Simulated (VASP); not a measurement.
Level of theory: LDA (Ceperley-Alder, Perdew-Zunger), VASP's LDA PAW potentials (set 64) (plane waves; VASP).

VASP ran on this input.

**KPOINTS**
```
Automatic mesh
0
Gamma
11 11 11
0 0 0
```

### INCAR
```
# general
SYSTEM  = HgTe
PREC    = Accurate
ENCUT   = 500
LREAL   = F
LASPH   = T

# electronic loop
EDIFF   = 1E-6
NELM    = 100
ALGO    = Normal
LMAXMIX = 6

# smearing
ISMEAR  = 1
SIGMA   = 0.1

# ions
IBRION  = 2
NSW     = 40
ISIF    = 3
EDIFFG  = -0.02
PSTRESS = 200

# output
LWAVE   = F
LCHARG  = F
```

File POSCAR:
```
HgTe
1
    0.0000000000     2.9821680061     2.9821680061
    2.9821680061    -0.0000000000     2.9821680061
    2.9821680061     2.9821680061     0.0000000000
Hg Te
1 1
Direct
  0.0000000000   0.0000000000   0.0000000000
  0.2500000000   0.2500000000   0.2500000000
```

POTCAR, in this order: Hg Te (LDA.64 set). Program: vasp_std.

Unless said otherwise, spin-orbit coupling is left out, though it shifts the bands of the heavy elements here.

Problem. What does the run give for the energy per atom (σ→0, without the pressure-volume term) and the band gap (on the k-mesh)?

Solution. 
The energy per atom (σ→0) is -2.173 eV/atom, the band gap (on the k-mesh) comes out as none (metal, semimetal or under 0.01 eV). F and E0 in the last line of OSZICAR include the pressure-volume term, so they are enthalpies.

**OSZICAR**
```
...
DAV:   7    -0.434930134793E+01    0.27393E-01   -0.17778E-01  1709   0.374E+00    0.241E+00
DAV:   8    -0.434548043929E+01    0.38209E-02   -0.24181E-02  1556   0.231E+00    0.874E-01
DAV:   9    -0.434516423881E+01    0.31620E-03   -0.14593E-03  1626   0.411E-01    0.254E-01
DAV:  10    -0.434514408895E+01    0.20150E-04   -0.11213E-04  1824   0.103E-01    0.629E-02
DAV:  11    -0.434514463253E+01   -0.54357E-06   -0.22710E-05  1653   0.605E-02    0.293E-02
DAV:  12    -0.434514362609E+01    0.10064E-05   -0.36431E-06  1491   0.257E-02    0.680E-03
DAV:  13    -0.434514371725E+01   -0.91155E-07   -0.71999E-07   793   0.612E-03
   1 F= 0.22761938E+01 E0= 0.22761841E+01  d E =0.227619E+01
```

The compound is HgTe in the zinc blende structure. It was relaxed first under an external pressure of 20 GPa. Real HgTe has gone over to denser phases at this pressure; here the cell's symmetry holds it in zinc blende.
